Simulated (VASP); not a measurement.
```yaml
crystal:
  lattice:
    - [0.00000, 3.04053, 2.95468]
    - [2.95554, 0.00000, 2.95468]
    - [2.95554, 3.04053, 0.00000]
  atoms:
    - { symbol: Pb, position: [0.00000, 0.00000, 0.00000] }
    - { symbol: F, position: [0.25000, 0.25000, 0.25000] }
    - { symbol: F, position: [0.74033, 0.75967, 0.75967] }
```

The base run (VASP): PBE GGA, plane waves, VASP's PBE PAW potentials (set 64). Run with 520 eV cut-off, 6×6×6 Γ-centred mesh, Gaussian smearing of 0.050 eV, potentials Pb_d F.

One setting is varied; ΔE counts from the most expensive setting. The base run took about 20 core-seconds. The timings are rough (shared machines, no repeats); factors under 2 mean little.

Pressures at a finite cut-off, here 520 eV, hold a Pulay part, which wasn't tested here.

```csv
setting,cost over the base run,electronic steps,ΔE (meV/atom),pressure (GPa)
KPOINTS 1×1×1 Γ-centred mesh,about 1/4,14,157.6,2.90
KPOINTS 5×5×5 Γ-centred mesh,within a factor of 2,14,0.0,1.01
base run,reference,14,0.0,1.01
KPOINTS 7×7×7 Γ-centred mesh,within a factor of 2,14,0.0,1.00
KPOINTS 8×8×8 Γ-centred mesh,about 3 times,14,0.0,1.01
KPOINTS 9×9×9 Γ-centred mesh,about 3 times,14,0.0,1.01
KPOINTS 10×10×10 Γ-centred mesh,[?],14,0.0,1.01
KPOINTS 11×11×11 Γ-centred mesh,about 6 times,14,0.0,1.00
```

### Question
Complete the blanks.

### Answer

- KPOINTS 10×10×10 Γ-centred mesh, cost over the base run: about 5 times

Left out are runs that failed, have no time on record or changed the cell.

The compound is PbF2 in the fluorite structure, the β form. The cell was not relaxed at this level, it is distorted from the ideal structure.
